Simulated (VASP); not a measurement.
Data:

```yaml
crystal:
  lattice:
    - [1.54558, -2.67701, 0.00000]
    - [1.54558, 2.67701, 0.00000]
    - [0.00000, 0.00000, 5.07586]
  atoms:
    - { symbol: Si, position: [0.63432, 0.30098, 0.49958] }
    - { symbol: Si, position: [0.33333, 0.66667, 0.99958] }
    - { symbol: C, position: [0.66667, 0.33333, 0.87542] }
    - { symbol: C, position: [0.33333, 0.66667, 0.37542] }
```

Method: PBE GGA, VASP's PBE PAW potentials (set 64) (plane waves; VASP 6.6.1). Run with 600 eV cut-off, 8×8×4 Γ-centred mesh, Gaussian smearing of 0.050 eV, potentials Si C.

### Question
Which forces act on the atoms, in eV/Å?

### Answer

```json
[
 {"atom": "Si1", "Fx": "1.954", "Fy": "0.264", "Fz": "0.176"},
 {"atom": "Si2", "Fx": "-0.062", "Fy": "-0.004", "Fz": "0.017"},
 {"atom": "C3", "Fx": "-0.215", "Fy": "0.001", "Fz": "-0.026"},
 {"atom": "C4", "Fx": "-1.677", "Fy": "-0.262", "Fz": "-0.167"}
]
```

### Question
Give the stress tensor in GPa (positive for a compressed cell).

### Answer

```
 1.11   2.81   2.10
 2.81   0.44   0.55
 2.10   0.55  -0.17
```
The pressure is its mean diagonal, 0.46 GPa.

The compound is SiC in the wurtzite structure, the rare 2H polytype. This cell was strained or had an atom moved on purpose.
